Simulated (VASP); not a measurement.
Consider the following.

```yaml
crystal:
  lattice:
    - [3.65401, 0.00000, 0.00000]
    - [-1.82700, 3.16446, 0.00000]
    - [0.00000, 0.00000, 6.47609]
  atoms:
    - { symbol: K, position: [0.00000, 0.00000, 0.00000] }
    - { symbol: K, position: [0.00000, 0.00000, 0.50000] }
    - { symbol: F, position: [0.33333, 0.66667, 0.25000] }
    - { symbol: F, position: [0.66667, 0.33333, 0.75000] }
```

The numbers are results of r2SCAN meta-GGA, VASP's PBE PAW potentials (set 64) (plane waves; VASP), not measurements. Settings: 520 eV cut-off, 8×8×4 Γ-centred mesh, tetrahedra with Blöchl corrections, potentials K_sv F.

The cores are frozen, which limits the accuracy of field gradients.

**Question.** Give the principal components of the electric field gradient (V/Å²) and the asymmetry η at each nucleus.

**Answer.** 
```
atom   Vxx   Vyy   Vzz     η
----  ----  ----  ----  ----
K1     1.7   1.7  -3.4  0.00
K2     1.7   1.7  -3.4  0.00
F3    -1.0  -1.0   1.9  0.00
F4    -1.0  -1.0   1.9  0.00
```

The structure was generated: KF was put into the NiAs type type (P6_3/mmc), which need not be its known phase. It was relaxed first, which changed the volume by -13 %.
